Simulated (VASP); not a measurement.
# Cs4BTe2O2F7 (a cell with a defect) in VASP: a series of runs

Runs on Cs4BTe2O2F7 (a cell with a defect). Level: PBEsol. Tasks: single point.

Everything below comes from runs of VASP 6.6.1. Logs are shortened: lines on timing, memory, paths and dates and some standing lists are left out, and cuts for length are marked.

## (1) Starting point

The cell holds a defect, 16 atoms: a = 6.849 Å, b = 8.197 Å, c = 7.348 Å, α = 89.89°, β = 89.88°, γ = 65.48°.

The cell was built by a generator and needn't be a form met in nature.

## (2) Single point, PBEsol

Contents of INCAR:

```
SYSTEM = Cs4BTe2O2F7
PREC = Accurate
ENCUT = 520
EDIFF = 1E-6
ISMEAR = 1
SIGMA = 0.0994
LREAL = Auto
LASPH = .TRUE.
NELM = 60
ALGO = Fast
ISIF = 2
LWAVE = .FALSE.
LCHARG = .TRUE.
GGA = PS
LELF = .TRUE.
LVHAR = .TRUE.
NBANDS = 70
```

Contents of KPOINTS:

```
Automatic mesh
0
G
  3 2 2
  0 0 0
```

Contents of POSCAR:

```
Cs4BTe2O2F7
1.0
    6.8490180000      0.0101490000     -0.0074790000
    3.4134130000     -7.4528730000     -0.0080970000
    0.0080110000     -0.0042680000     -7.3479270000
Cs F B O Te
4 7 1 2 2
Direct
    0.5669316900      0.8697600280      0.7543956916
    0.4303187863      0.1380038323      0.2566235659
    0.2410662071      0.5104248945      0.7487502469
    0.7676013536      0.4836884772      0.2632600574
    0.1297511686      0.2190763946      0.9426659695
    0.8670726457      0.7902767602      0.4577300908
    0.3341046878      0.7901462920      0.0426107141
    0.6593836966      0.2155185095      0.5590452132
    0.1068521541      0.2410820282      0.5528828487
    0.6711427550      0.2244065310      0.9468256154
    0.3411330372      0.7834777073      0.4550862913
    0.8642372454      0.7746956718      0.0421012156
    0.7588672813      0.4761083344      0.7459684048
    0.2289704789      0.5277050223      0.2566327486
    0.8915670284      0.2302965928      0.7514655846
    0.1112953948      0.7926156028      0.2472144611
```

Potentials or basis: VASP PAW PBE potentials, release 64 (Cs_sv, F, B, O, Te).

Run with:

```console
$ cat potpaw_PBE.64/Cs_sv/POTCAR potpaw_PBE.64/F/POTCAR potpaw_PBE.64/B/POTCAR potpaw_PBE.64/O/POTCAR potpaw_PBE.64/Te/POTCAR > POTCAR
$ mpirun -np 1 vasp_std > vasp.out
```

OUTCAR:

```text
SYSTEM = Cs4BTe2O2F7
   PREC = Accurate
   ENCUT = 520
   EDIFF = 1E-6
   ISMEAR = 1
   LREAL = Auto
   LASPH = .TRUE.
   NELM = 60
   ISIF = 2
   GGA = PS

 ion  position               nearest neighbor table
   1  0.567  0.870  0.754-
   2  0.430  0.138  0.257-
   3  0.241  0.510  0.749-
   4  0.768  0.484  0.263-
   5  0.130  0.219  0.943-  15 2.13
   6  0.867  0.790  0.458-  16 2.28
   7  0.334  0.790  0.043-  16 2.13
   8  0.659  0.216  0.559-  15 2.17
   9  0.107  0.241  0.553-  15 2.10
  10  0.671  0.224  0.947-  15 2.10
  11  0.341  0.783  0.455-  16 2.17
  12  0.864  0.775  0.042-  16 2.32
  13  0.759  0.476  0.746-  15 1.84
  14  0.229  0.528  0.257-  16 1.98
  15  0.892  0.230  0.751-  13 1.84  10 2.10   9 2.10   5 2.13   8 2.17
  16  0.111  0.793  0.247-  14 1.98   7 2.13  11 2.17   6 2.28  12 2.32

  Warning from LATTYP: Got some problem with cell dimensions!
  Tried to take original basis but could not verify dimensions!
  LATTYP: Found a triclinic cell.
 ALAT       =     8.1973635898
 B/A-ratio  =     1.0022543357
 C/A-ratio  =     0.8963775397
 COS(alpha) =     0.0001469380
 COS(beta)  =     0.0019698263
 COS(gamma) =     0.6517440150

  Lattice vectors:

 A1 = (   3.4134130000,  -7.4528730000,  -0.0080970000)
 A2 = (  -3.4356050000,  -7.4630220000,  -0.0006180000)
 A3 = (   0.0080110000,  -0.0042680000,  -7.3479270000)

Analysis of symmetry for initial positions (statically):
=====================================================================
 Subroutine PRICEL returns:
 Original cell was already a primitive cell.

 Routine SETGRP: Setting up the symmetry group for a
 triclinic supercell.

 Subroutine GETGRP returns: Found  1 space group operations
 (whereof  1 operations were pure point group operations)
 out of a pool of  2 trial point group operations.

The static configuration has the point symmetry C_1 .

Analysis of symmetry for dynamics (positions and initial velocities):
=====================================================================
 Subroutine PRICEL returns:
 Original cell was already a primitive cell.

 Routine SETGRP: Setting up the symmetry group for a
 triclinic supercell.

 Subroutine GETGRP returns: Found  1 space group operations
 (whereof  1 operations were pure point group operations)
 out of a pool of  2 trial point group operations.

The dynamic configuration has the point symmetry C_1 .

 Subroutine INISYM returns: Found  1 space group operations
 (whereof  1 operations are pure point group operations),
 and found     1 'primitive' translations

----------------------------------------------------------------------------------------

                                     Primitive cell

  volume of cell :     375.3279

  direct lattice vectors                    reciprocal lattice vectors
     6.849018000  0.010149000 -0.007479000     0.145907441  0.066825422  0.000120259
     3.413413000 -7.452873000 -0.008097000     0.000198776 -0.134085490  0.000078099
     0.008011000 -0.004268000 -7.347927000    -0.000148729  0.000079737 -0.136093014

  length of vectors
     6.849029603  8.197363590  7.347932606     0.160482500  0.134085660  0.136093119

  position of ions in fractional coordinates (direct lattice)
     0.566931690  0.869760028  0.754395692
     0.430318786  0.138003832  0.256623566
     0.241066207  0.510424894  0.748750247
     0.767601354  0.483688477  0.263260057
     0.129751169  0.219076395  0.942665969
     0.867072646  0.790276760  0.457730091
[... 8 lines left out ...]
     0.891567028  0.230296593  0.751465585
     0.111295395  0.792615603  0.247214461

  ion indices of the primitive-cell ions
   primitive index   ion index
                 1           1
                 2           2
                 3           3
                 4           4
                 5           5
                 6           6
[... 8 lines left out ...]
                15          15
                16          16

----------------------------------------------------------------------------------------

 KPOINTS: Automatic mesh

Automatic generation of k-mesh.
 Grid dimensions read from file:
 generate k-points for:    3    2    2

 Generating k-lattice:

  Cartesian coordinates                     Fractional coordinates (reciprocal lattice)
     0.048635814  0.022275141  0.000040086     0.333333333 -0.000000000 -0.000000000
     0.000099388 -0.067042745  0.000039050    -0.000000000  0.500000000  0.000000000
    -0.000074365  0.000039869 -0.068046507     0.000000000  0.000000000  0.500000000

  Length of vectors
     0.053494167  0.067042830  0.068046559

  Shift w.r.t. Gamma in fractional coordinates (k-lattice)
     0.000000000  0.000000000  0.000000000

 Subroutine IBZKPT returns following result:
 ===========================================

 Found      8 irreducible k-points:

 Following reciprocal coordinates:
            Coordinates               Weight
  0.000000  0.000000  0.000000      1.000000
[... 38 lines left out ...]
   EMIN   =  10.00;   EMAX   =-10.00  energy-range for DOS
   EFERMI =   0.00;   METHOD = LEGACY
   ISMEAR =     1;   SIGMA  =   0.10  broadening in eV -4-tet -1-fermi 0-gaus
   EFERMI_NEDOS =   21; number of points for ismear=-14 and -15
   IALGO  =     68    algorithm
   IMIX   =      4    mixing-type and parameters
     AMIX     =   0.40;   BMIX     =  1.00
     AMIX_MAG =   1.60;   BMIX_MAG =  1.00
  volume/ion in A,a.u.               =      23.46       158.30
  Fermi-wavevector in a.u.,A,eV,Ry     =   1.093983  2.067328 16.283435  1.196799
  Thomas-Fermi vector in A             =   2.230279
   LORBIT       =      0    0 simple, 1 ext, 2 COOP (PROOUT), +10 PAW based schemes
   GGA     = PS    functional components
   LHFCALC =     F    Hartree Fock is set to
   AEXX    =    0.0000 exact exchange contribution
   IVDW    =     0    specifies the selected vdW correction
   LEPSILON=     F    determine dielectric tensor
   LRPA    =     F    only Hartree local field effects (RPA)
 non-spin polarized calculation
 RMM-DIIS sequential band-by-band and
 Methfessel and Paxton  Order N= 1 SIGMA  =   0.10
  energy-cutoff  :      520.00
  volume of cell :      375.33
 maximum number of plane-waves:     10140
 NGX is ok and might be reduce to    54
   NGX = 25   NGY = 31   NGZ = 27

 number of electron     112.0000009 magnetization

 Free energy of the ion-electron system (eV)
  ---------------------------------------------------
  ext. energy  EPLUGINS =         0.00000000
  ---------------------------------------------------
  free energy    TOTEN  =       -68.71887651 eV

  energy without entropy =      -68.71671315  energy(sigma->0) =      -68.71815539

 E-fermi :   1.6080     XC(G=0):  -8.4670

 val. band max:        1.5248345929   @ k =   0.3333   0.5000   0.0000
 cond. band min:       1.6099214055   @ k =  -0.0000   0.5000   0.5000
 fundamental gap:      0.0850868126
 Fermi energy:         1.6080281395

 k-point     1 :       0.0000    0.0000    0.0000
  band No.  band energies     occupation
      1     -21.9668      2.00000
      2     -21.7532      2.00000
      3     -21.6587      2.00000
      4     -21.5332      2.00000
      5     -21.1936      2.00000
      6     -20.8767      2.00000
[... 60 lines left out ...]
     67       7.1142      0.00000
     68       7.1670      0.00000

 k-point     2 :       0.3333   -0.0000    0.0000
  band No.  band energies     occupation
      1     -21.9514      2.00000
      2     -21.7641      2.00000
      3     -21.6585      2.00000
      4     -21.5352      2.00000
      5     -21.1986      2.00000
      6     -20.8599      2.00000
[... 60 lines left out ...]
     67       7.1330      0.00000
     68       7.3300      0.00000

 k-point     3 :       0.0000    0.5000    0.0000
  band No.  band energies     occupation
      1     -21.9656      2.00000
      2     -21.7532      2.00000
      3     -21.6595      2.00000
      4     -21.5329      2.00000
      5     -21.1932      2.00000
      6     -20.8773      2.00000
[... 344 lines left out ...]
     67       7.2036      0.00000
     68       7.2966      0.00000

 k-point     8 :       0.3333    0.5000    0.5000
  band No.  band energies     occupation
      1     -21.9458      2.00000
      2     -21.7598      2.00000
      3     -21.6573      2.00000
      4     -21.5419      2.00000
      5     -21.2044      2.00000
      6     -20.8608      2.00000
[... 60 lines left out ...]
     67       7.1189      0.00000
     68       7.3035      0.00000
 [bands above 68 left out]

------------------------ aborting loop because EDIFF is reached ----------------------------------------

  FORCE on cell =-STRESS in cart. coord.  units (eV):
  Direction    XX          YY          ZZ          XY          YZ          ZX
  --------------------------------------------------------------------------------------
  -------------------------------------------------------------------------------------
  Total       -2.5857264     -7.4722494     -2.2139833      0.2882621      0.3145859     -3.0511325
  in kB      -11.0377946    -31.8970928     -9.4509199      1.2305161      1.3428857    -13.0244923
  external PRESSURE =     -17.4619358 kB  Pullay stress =       0.0000000 kB

 VOLUME and BASIS-vectors are now :
 -----------------------------------------------------------------------------
  energy-cutoff  :      520.00
  volume of cell :      375.33
      direct lattice vectors                 reciprocal lattice vectors
     6.849018000  0.010149000 -0.007479000     0.145907441  0.066825422  0.000120259
     3.413413000 -7.452873000 -0.008097000     0.000198776 -0.134085490  0.000078099
     0.008011000 -0.004268000 -7.347927000    -0.000148729  0.000079737 -0.136093014

 POSITION                                       TOTAL-FORCE (eV/Angst)
 -----------------------------------------------------------------------------------
      6.85782     -6.47968     -5.55453        -0.806854     -0.411257      1.187936
      3.42038     -1.02525     -1.88999        -0.037476      0.017509     -0.077947
      3.39936     -3.80488     -5.50770         0.207361      0.002310      0.201028
      6.91045     -3.59820     -1.94407        -0.253735     -0.008769     -0.230204
      1.64402     -1.63545     -6.92938        -0.343633     -0.235887      0.135658
      8.63980     -5.88299     -3.37625         0.533348      0.025066      0.901943
[... 8 lines left out ...]
      6.89848     -1.71053     -5.53025        -0.358012     -0.433357      0.442022
      3.46977     -5.90719     -1.82376        -0.133915      1.781693     -0.567206
 -----------------------------------------------------------------------------------
    total drift:                               -0.004237     -0.013788      0.006534

  FREE ENERGIE OF THE ION-ELECTRON SYSTEM (eV)
  ---------------------------------------------------
  free  energy   TOTEN  =       -68.7188765072 eV

  energy  without entropy=      -68.7167131460  energy(sigma->0) =      -68.71815539
```

Run time: 3.8 min. Hardware: 1 thread of Intel Xeon 6975P-C (Granite Rapids), shared host; peak memory 0.52 GiB.

What came out:

* Free energy: -68.7189 eV
* Pressure: -1.7 GPa
* Largest force: 2.606 eV/Å
* Band gap on the k mesh: none (metal or under the smearing width)

Forces on the atoms (eV/Å):
```
Cs  -0.807 -0.411  1.188
Cs  -0.037  0.018 -0.078
Cs   0.207  0.002  0.201
Cs  -0.254 -0.009 -0.230
F   -0.344 -0.236  0.136
F    0.533  0.025  0.902
F   -0.561  0.120 -0.478
F    0.485 -0.162 -0.287
F   -0.135  0.028 -0.013
F    0.121  0.091 -0.170
F    0.540  0.331 -0.369
B    0.616  0.631 -0.853
O    0.136  0.802 -0.198
O   -0.009 -2.579  0.375
Te  -0.358 -0.433  0.442
Te  -0.134  1.782 -0.567
```

Levels at points of the mesh, in eV from the Fermi level:
| k point | band 52 | band 53 | band 54 | band 55 | band 56 | band 57 | band 58 | band 59 | band 60 | band 61 |
| --- | --- | --- | --- | --- | --- | --- | --- | --- | --- | --- |
| (0.00, 0.00, 0.00) | -2.45 | -2.33 | -2.19 | -2.07 | -0.23 | 0.15 | 0.41 | 2.64 | 2.69 | 2.73 |
| (0.00, 0.50, 0.00) | -2.45 | -2.33 | -2.21 | -2.07 | -0.21 | 0.09 | 0.38 | 2.52 | 2.71 | 2.92 |
| (0.00, 0.00, 0.50) | -2.41 | -2.37 | -2.14 | -2.10 | 0.01 | 0.12 | 0.39 | 2.50 | 2.55 | 2.91 |
| (0.00, 0.50, 0.50) | -2.41 | -2.36 | -2.14 | -2.11 | 0.00 | 0.10 | 0.33 | 2.47 | 2.58 | 3.03 |

Caveat: the k mesh is coarse (spacing up to 0.43 Å⁻¹), so the values aren't converged; the PAW data sets were made with another functional, which shifts forces and pressure a little. The run has no spin-orbit coupling, so splittings on Cs, Te are missing.

## (3) Single point, PBEsol

Contents of INCAR:

```
PREC = Accurate
ENCUT = 520
EDIFF = 1E-6
ISMEAR = 1
SIGMA = 0.0994
LREAL = Auto
LASPH = T
NELM = 60
ALGO = Fast
ISIF = 2
LWAVE = F
LCHARG = F
GGA = PS
NBANDS = 70
```

Contents of KPOINTS:

```
Automatic mesh
0
Gamma
  3 2 2
```

Contents of POSCAR:

```
Cs4BTe2O2F7
1.0
    6.8490180000      0.0101490000     -0.0074790000
    3.4134130000     -7.4528730000     -0.0080970000
    0.0080110000     -0.0042680000     -7.3479270000
Cs F B O Te
4 7 1 2 2
Direct
    0.5629153625      0.8719996619      0.7524114454
    0.4329967628      0.1365872476      0.2561091952
    0.2391967292      0.5101290292      0.7471272555
    0.7689923411      0.4828215499      0.2635449835
    0.1321553932      0.2228114093      0.9433244922
    0.8707747307      0.7910631121      0.4401553306
    0.3295810015      0.7915385064      0.0494271345
    0.6549270252      0.2265940810      0.5658262621
    0.1120235339      0.2383393634      0.5461388419
    0.6775763089      0.2260821871      0.9542862660
    0.3527026022      0.7752182243      0.4621850755
    0.8819223189      0.7507958955      0.0583813514
    0.7558366150      0.4781926077      0.7540325554
    0.2318824671      0.5140226081      0.2570660691
    0.8911196091      0.2289585067      0.7500703858
    0.1091292536      0.7966454979      0.2494917796
```

Potentials or basis: VASP PAW PBE potentials, release 64 (Cs_sv, F, B, O, Te).

Run with:

```console
$ cat potpaw_PBE.64/Cs_sv/POTCAR potpaw_PBE.64/F/POTCAR potpaw_PBE.64/B/POTCAR potpaw_PBE.64/O/POTCAR potpaw_PBE.64/Te/POTCAR > POTCAR
$ mpirun -np 1 vasp_std > vasp.out
```

It took 4.2 min on 1 thread of Intel Xeon 6975P-C (Granite Rapids), shared host; peak memory 0.5 GiB.

It converged, with:

- Free energy: -68.7592 eV
- Pressure: -2.2 GPa
- Largest force: 3.663 eV/Å
- Band gap on the k mesh: 0.30 eV, indirect (least direct gap 0.37 eV)

Forces on the atoms (eV/Å):
```
Cs  -0.478 -0.221  0.656
Cs  -0.065  0.012 -0.022
Cs   0.210  0.032  0.182
Cs  -0.415  0.170 -0.254
F   -0.505 -0.075  0.350
F    0.116 -0.018  0.593
F   -0.409  0.154 -0.132
F    0.332  0.043 -0.161
F   -0.437 -0.019 -0.316
F    0.217  0.226  0.064
F    0.381  0.396 -0.274
B    0.236  0.658 -0.202
O    0.304  1.622  0.075
O   -0.087 -3.626  0.514
Te   0.018 -1.599 -0.092
Te   0.581  2.244 -0.982
```

Stress tensor (GPa, compression positive):
```
-1.06 -0.39 -1.01
-0.39 -4.49  0.19
-1.01  0.19 -1.10
```

Levels at points of the mesh, in eV from the valence-band top:
```
           k point  band 54  band 55  band 56  band 57  band 58  band 59
(0.00, 0.00, 0.00)    -1.73    -1.60    -0.18     0.41     0.72     2.42
(0.00, 0.50, 0.00)    -1.76    -1.60    -0.16     0.35     0.66     2.53
(0.00, 0.00, 0.50)    -1.70    -1.63     0.00     0.38     0.69     2.50
(0.00, 0.50, 0.50)    -1.72    -1.63     0.00     0.36     0.59     2.52
```

Caveat: the k mesh is coarse (spacing up to 0.43 Å⁻¹), so the values aren't converged; the PAW data sets were made with another functional, which shifts forces and pressure a little; spin-orbit coupling is left out, which moves the levels of the heavy elements. As with any semilocal functional, this PBEsol gap is likely too small.

## (4) Single point, PBEsol

Contents of INCAR:

```
PREC = Accurate
ENCUT = 520
EDIFF = 1E-6
ISMEAR = 1
SIGMA = 0.0994
LREAL = Auto
LASPH = True
NELM = 100
ALGO = Fast
ISIF = 2
LWAVE = False
LCHARG = False
GGA = PS
NBANDS = 70
```

KPOINTS is that of step 3.

Contents of POSCAR:

```
Cs4BTe2O2F7
1.0
    6.8490180000      0.0101490000     -0.0074790000
    3.4134130000     -7.4528730000     -0.0080970000
    0.0080110000     -0.0042680000     -7.3479270000
Cs F B O Te
4 7 1 2 2
Direct
    0.5581172013      0.8744047859      0.7494169153
    0.4353528089      0.1352917453      0.2556701419
    0.2378735374      0.5097985941      0.7453141688
    0.7696538708      0.4817207186      0.2642643655
    0.1280908437      0.2271749199      0.9402922176
    0.8746561925      0.7920292152      0.4176974521
    0.3217277501      0.7910349128      0.0570457203
    0.6545863010      0.2364593924      0.5734712304
    0.1118098880      0.2360212120      0.5430272661
    0.6871552477      0.2250284632      0.9609609228
    0.3710212254      0.7630920559      0.4724260837
    0.9118848460      0.7152155198      0.0785573827
    0.7664003090      0.4620992515      0.7608158702
    0.2091270887      0.5487362605      0.2499463891
    0.8896335299      0.2299535405      0.7489122438
    0.1099636090      0.7967855497      0.2531655540
```

Run with:

```console
$ cat potpaw_PBE.64/Cs_sv/POTCAR potpaw_PBE.64/F/POTCAR potpaw_PBE.64/B/POTCAR potpaw_PBE.64/O/POTCAR potpaw_PBE.64/Te/POTCAR > POTCAR
$ mpirun -np 1 vasp_std > vasp.out
```

It took 3.4 min on 1 thread of Intel Xeon 6975P-C (Granite Rapids), shared host; peak memory 0.53 GiB.

It converged, with:

```
Free energy            : -69.5345 eV
Pressure               : 1.5 GPa
Largest force          : 3.255 eV/Å
Band gap on the k mesh : 0.77 eV, indirect (least direct gap 0.83 eV)
```

Forces on the atoms (eV/Å):
```
Cs  -0.163  0.048  0.120
Cs  -0.083 -0.032  0.041
Cs   0.202  0.016  0.118
Cs  -0.757  0.495 -0.414
F   -0.160  0.068  0.127
F   -1.207 -0.026 -0.624
F    0.404  0.218  0.616
F   -0.365  0.145  0.402
F   -0.224 -0.116 -0.136
F   -0.039  0.237 -0.024
F    0.317  0.410 -0.231
B    0.281  0.608  0.492
O    0.180 -3.249  0.102
O   -0.739  0.642  0.772
Te   0.563  3.068 -0.544
Te   1.790 -2.532 -0.816
```

Stress tensor (GPa, compression positive):
```
 1.15 -1.22  0.19
-1.22  3.02  0.39
 0.19  0.39  0.40
```

Levels at points of the mesh, in eV from the valence-band top:
```
           k point  band 54  band 55  band 56  band 57  band 58  band 59
(0.00, 0.00, 0.00)    -2.38    -2.11    -0.11     0.88     1.55     3.06
(0.00, 0.50, 0.00)    -2.34    -2.14    -0.09     0.84     1.47     3.03
(0.00, 0.00, 0.50)    -2.29    -2.11    -0.02     0.85     1.51     2.86
(0.00, 0.50, 0.50)    -2.28    -2.12     0.00     0.84     1.40     2.91
```

Caveat: the k mesh is coarse (spacing up to 0.43 Å⁻¹), so the values aren't converged; the PAW data sets were made with another functional, which shifts forces and pressure a little; spin-orbit coupling is left out, which moves the levels of the heavy elements. Expect the measured gap to be larger: semilocal functionals such as PBEsol lack the derivative discontinuity.
